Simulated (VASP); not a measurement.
These are revPBE GGA, VASP's PBE PAW potentials (set 64) (plane waves; VASP 6.6.1) values and carry that method's errors.

The input files of a VASP run:

### INCAR
```
ALGO = Normal
EDIFF = 1E-7
ENCUT = 520
GGA = RE
ISIF = 2
ISMEAR = 0
LASPH = T
LCHARG = F
LREAL = F
LWAVE = F
NELM = 100
PREC = Accurate
SIGMA = 0.05
SYSTEM = Na2S
```

POSCAR:
```
Na2S
1.0
  0.0000000000   3.3335291572   3.3335291572
  3.3335291572   0.0000000000   3.3335291572
  3.3335291572   3.3335291572   0.0000000000
Na S
2 1
Direct
  0.2500000000   0.2500000000   0.2500000000
  0.7500000000   0.7500000000   0.7500000000
  0.0000000000   0.0000000000   0.0000000000
```

**KPOINTS**
```
Automatic mesh
0
Gamma
6 6 6
0 0 0
```

POTCAR, in this order: Na_pv S (PBE.64 set). Program: vasp_std.

What VASP printed:

OUTCAR:
```
 ion  position               nearest neighbor table
   1  0.250  0.250  0.250-
   2  0.750  0.750  0.750-
   3  0.000  0.000  0.000-
  LATTYP: Found a face centered cubic cell.
 ALAT       =     6.6670583144
 Subroutine PRICEL returns:
 Original cell was already a primitive cell.
 Subroutine GETGRP returns: Found 48 space group operations
The static configuration has the point symmetry O_h .
The dynamic configuration has the point symmetry O_h .
 Subroutine INISYM returns: Found 48 space group operations
 Subroutine IBZKPT returns following result:
 Found     16 irreducible k-points:

 Following reciprocal coordinates:
            Coordinates               Weight
  0.000000  0.000000  0.000000      1.000000
  0.166667  0.000000  0.000000      8.000000
  0.333333  0.000000  0.000000      8.000000
  0.500000  0.000000  0.000000      4.000000
  0.166667  0.166667  0.000000      6.000000
  0.333333  0.166667  0.000000     24.000000
  0.500000  0.166667  0.000000     24.000000
 -0.333333  0.166667  0.000000     24.000000
 -0.166667  0.166667  0.000000     12.000000
  0.333333  0.333333  0.000000      6.000000
  0.500000  0.333333  0.000000     24.000000
 -0.333333  0.333333  0.000000     12.000000
  0.500000  0.500000  0.000000      3.000000
  0.500000  0.333333  0.166667     24.000000
 -0.333333  0.333333  0.166667     24.000000
 -0.333333  0.500000  0.166667     12.000000
   k-points           NKPTS =     16   k-points in BZ     NKDIM =     16   number of bands    NBANDS=     14
   number of dos      NEDOS =    301   number of ions     NIONS =      3
   total plane-waves  NPLWV =  46656
   dimension x,y,z NGX =    36 NGY =   36 NGZ =   36
   dimension x,y,z NGXF=    72 NGYF=   72 NGZF=   72
   ions per type =               2   1
   PREC   = accura    normal or accurate (medium, high low for compatibility)
   ISTART =      0    job   : 0-new  1-cont  2-samecut
   ICHARG =      2    charge: 1-file 2-atom 10-const
   ISPIN  =      1    spin polarized calculation?
   LNONCOLLINEAR =      F non collinear calculations
   LSORBIT =      F    spin-orbit coupling
   INIWAV =      1    electr: 0-lowe 1-rand  2-diag
   ENCUT  =  520.0 eV  38.22 Ry    6.18 a.u.   8.77  8.77  8.77*2*pi/ulx,y,z
   NELM   =    100;   NELMIN=  2; NELMDL= -5     # of ELM steps
   EDIFF  = 0.1E-06   stopping-criterion for ELM
   LREAL  =      F    real-space projection
   NLSPLINE    = F    spline interpolate recip. space projectors
   LMAXMIX     =    2 max onsite mixed and CHGCAR
   VOSKOWN=      0    Vosko Wilk Nusair interpolation
   EDIFFG = 0.1E-05   stopping-criterion for IOM
   NSW    =      0    number of steps for IOM
   NBLOCK =      1;   KBLOCK =      1    inner block; outer block
   IBRION =     -1    ionic relax: 0-MD 1-quasi-New 2-CG
   NFREE  =      0    steps in history (QN), initial steepest desc. (CG)
   ISIF   =      2    stress and relaxation
   ISYM   =      2    0-nonsym 1-usesym 2-fastsym
   TEIN   =    0.0    initial temperature
   TEBEG  =    0.0;   TEEND  =   0.0 temperature during run
   SMASS  =  -3.00    Nose mass-parameter (am)
   PSTRESS=    0.0 pullay stress
   NELECT =      20.0000    total number of electrons
   EFERMI =   0.00;   METHOD = LEGACY
   ISMEAR =     0;   SIGMA  =   0.05  broadening in eV -4-tet -1-fermi 0-gaus
   IALGO  =     38    algorithm
   LDIAG  =      T    sub-space diagonalisation (order eigenvalues)
   IMIX   =      4    mixing-type and parameters
     AMIX     =   0.40;   BMIX     =  1.00
     AMIX_MAG =   1.60;   BMIX_MAG =  1.00
     AMIN     =   0.10
   GGA     = RE    functional components
   VOSKOWN =     0    Vosko Wilk Nusair interpolation
...
```

File OSZICAR:
```
       N       E                     dE             d eps       ncg     rms          rms(c)
DAV:   1     0.138163057654E+03    0.13816E+03   -0.10437E+04   448   0.145E+03
DAV:   2     0.149676678998E+00   -0.13801E+03   -0.13593E+03   502   0.345E+02
DAV:   3    -0.101504314934E+02   -0.10300E+02   -0.10266E+02   556   0.959E+01
DAV:   4    -0.103309030210E+02   -0.18047E+00   -0.18029E+00   520   0.144E+01
DAV:   5    -0.103351498131E+02   -0.42468E-02   -0.42465E-02   610   0.213E+00    0.402E+00
DAV:   6    -0.948771685331E+01    0.84743E+00   -0.18673E+00   482   0.618E+00    0.338E+00
DAV:   7    -0.944149841008E+01    0.46218E-01   -0.26560E-01   496   0.261E+00    0.219E+00
DAV:   8    -0.946247135454E+01   -0.20973E-01   -0.27135E-02   460   0.144E+00    0.636E-01
DAV:   9    -0.946277335651E+01   -0.30200E-03   -0.10249E-03   580   0.253E-01    0.424E-01
DAV:  10    -0.946641511814E+01   -0.36418E-02   -0.62108E-03   448   0.441E-01    0.103E-01
DAV:  11    -0.946672042891E+01   -0.30531E-03   -0.47218E-04   478   0.140E-01    0.148E-02
DAV:  12    -0.946676950084E+01   -0.49072E-04   -0.19687E-04   448   0.714E-02    0.956E-03
DAV:  13    -0.946677366353E+01   -0.41627E-05   -0.26485E-05   484   0.271E-02    0.173E-02
DAV:  14    -0.946677396624E+01   -0.30271E-06   -0.23037E-06   502   0.125E-02    0.572E-03
DAV:  15    -0.946677420421E+01   -0.23796E-06   -0.10424E-06   472   0.408E-03    0.944E-04
DAV:  16    -0.946677419762E+01    0.65888E-08   -0.45344E-08   368   0.150E-03
   1 F= -.94667742E+01 E0= -.94667742E+01  d E =-.128903E-16
```

### OUTCAR
```
------------------------ aborting loop because EDIFF is reached ----------------------------------------
  FORCE on cell =-STRESS in cart. coord.  units (eV):
  Direction    XX          YY          ZZ          XY          YZ          ZX
  --------------------------------------------------------------------------------------
  Total       -0.0106784     -0.0106784     -0.0106784      0.0000000      0.0000000     -0.0000000
  in kB       -0.2309265     -0.2309265     -0.2309265      0.0000000      0.0000000     -0.0000000
  external PRESSURE =      -0.2309265 kB  Pullay stress =       0.0000000 kB
  volume of cell :       74.09
      direct lattice vectors                 reciprocal lattice vectors
     0.000000000  3.333529157  3.333529157    -0.149991188  0.149991188  0.149991188
     3.333529157  0.000000000  3.333529157     0.149991188 -0.149991188  0.149991188
     3.333529157  3.333529157  0.000000000     0.149991188  0.149991188 -0.149991188
 POSITION                                       TOTAL-FORCE (eV/Angst)
 -----------------------------------------------------------------------------------
      1.66676      1.66676      1.66676         0.000000      0.000000      0.000000
      5.00029      5.00029      5.00029        -0.000000     -0.000000     -0.000000
      0.00000      0.00000      0.00000        -0.000000      0.000000     -0.000000
 -----------------------------------------------------------------------------------
    total drift:                                0.000000      0.000000      0.000000
  FREE ENERGIE OF THE ION-ELECTRON SYSTEM (eV)
  ---------------------------------------------------
  free  energy   TOTEN  =        -9.4667741976 eV

  energy  without entropy=       -9.4667741976  energy(sigma->0) =       -9.46677420
```
(Selected blocks of OUTCAR.)

### OUTCAR
```
 val. band max:        0.0768721739   @ k =   0.0000   0.0000   0.0000

 cond. band min:       2.5654134929   @ k =   0.0000   0.0000   0.0000


 Fermi energy:         0.3554746654

 k-point     1 :       0.0000    0.0000    0.0000
  band No.  band energies     occupation
      1     -22.3234      2.00000
      2     -22.3234      2.00000
      3     -22.3234      2.00000
      4     -22.2801      2.00000
      5     -22.2801      2.00000
      6     -22.2801      2.00000
      7      -9.9751      2.00000
      8       0.0769      2.00000
      9       0.0769      2.00000
     10       0.0769      2.00000
     11       2.5654      0.00000
     12       7.7428      0.00000
     13       7.7428      0.00000
     14       7.7428      0.00000

 k-point     2 :       0.1667    0.0000    0.0000
  band No.  band energies     occupation
      1     -22.3214      2.00000
      2     -22.3207      2.00000
      3     -22.3207      2.00000
      4     -22.2843      2.00000
      5     -22.2831      2.00000
      6     -22.2831      2.00000
      7      -9.9252      2.00000
      8      -0.4510      2.00000
      9       0.0441      2.00000
     10       0.0441      2.00000
     11       3.2804      0.00000
     12       7.3603      0.00000
     13       7.8450      0.00000
     14       7.8451      0.00000

 k-point     3 :       0.3333    0.0000    0.0000
  band No.  band energies     occupation
      1     -22.3157      2.00000
      2     -22.3131      2.00000
      3     -22.3131      2.00000
      4     -22.2945      2.00000
      5     -22.2914      2.00000
      6     -22.2914      2.00000
      7      -9.8225      2.00000
      8      -1.1511      2.00000
      9      -0.0185      2.00000
     10      -0.0185      2.00000
     11       4.3519      0.00000
     12       6.7416      0.00000
     13       7.4446      0.00000
     14       7.4446      0.00000

 k-point     4 :       0.5000    0.0000    0.0000
  band No.  band energies     occupation
...
```

The compound is Na2S in the antifluorite structure. It was relaxed first, which changed the volume by +6 %.
